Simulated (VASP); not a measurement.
Given:

```xyz
4
Lattice="0.0000 4.7532 4.7532 4.7532 0.0000 4.7532 4.7532 4.7532 0.0000" Properties=species:S:1:pos:R:3 pbc="T T T"
Cs     2.3766     2.3766     2.3766
Cs     7.1298     7.1298     7.1298
Cs     4.7532     4.7532     4.7532
Bi     0.0000     0.0000     0.0000
```

All values below come from PBE GGA, VASP's PBE PAW potentials (set 64) (plane waves; VASP). Numerical set-up: 400 eV cut-off, 4×4×4 Γ-centred mesh, Gaussian smearing of 0.050 eV, potentials Cs_sv Bi_d.

Q: Estimate the energy per atom (σ→0).

A: 
The energy per atom (σ→0) comes out as -1.931 eV/atom.

Only differences to runs with the same potentials and settings are physical.

The structure comes from a computed database's Cs3Bi entry (Fm-3m); how it stands against other phases isn't given here. It was relaxed first.
